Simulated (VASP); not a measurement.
```
CELL_PARAMETERS angstrom
      3.72420     0.00000     0.00000
      0.00000     3.72420     0.00000
      0.00000     0.00000     3.72420
ATOMIC_POSITIONS crystal
  Cs 0.00000 0.00000 0.00000
  H  0.50000 0.50000 0.50000
```

Calculation: PBEsol GGA, VASP's PBE PAW potentials (set 64) (plane waves; VASP 6.6.1). Run with 400 eV cut-off, 8×8×8 Γ-centred mesh, tetrahedra with Blöchl corrections, potentials Cs_sv H.

Unless said otherwise, spin-orbit coupling is left out, though it shifts the bands of the heavy elements here.

### Question
Tabulate the total density of states (states/eV per cell) against energy (eV; zero at the valence-band maximum or, without a gap, the Fermi level).

### Answer

```
E (eV) | DOS (states/eV)
    -9.96 |  0.00
    -9.24 | #################### 2.44
    -8.64 | ##################### 2.59
    -8.04 | ################### 2.30
    -7.32 | # 0.07
    -6.60 |  0.00
    -6.00 |  0.00
    -5.40 |  0.00
    -4.68 |  0.00
    -3.96 |  0.00
    -3.36 |  0.00
    -2.76 |  0.00
    -2.04 |  0.01
    -1.32 | #### 0.47
    -0.72 | ############################## 3.70
    -0.12 |  0.01
     0.60 |  0.00
     1.32 |  0.00
     1.92 |  0.00
     2.52 |  0.00
     3.24 | ###### 0.75
     3.96 | ######################## 2.91
     4.56 | ############## 1.71
     5.16 | ######### 1.06
     5.88 | ################## 2.26
```
Within 2 eV below the valence-band maximum the largest weight inside VASP's projection spheres is H s, then Cs p.

The structure comes from a computed database's CsH entry (Pm-3m); how it stands against other phases isn't given here. It was relaxed first, which changed the volume by -7 %.
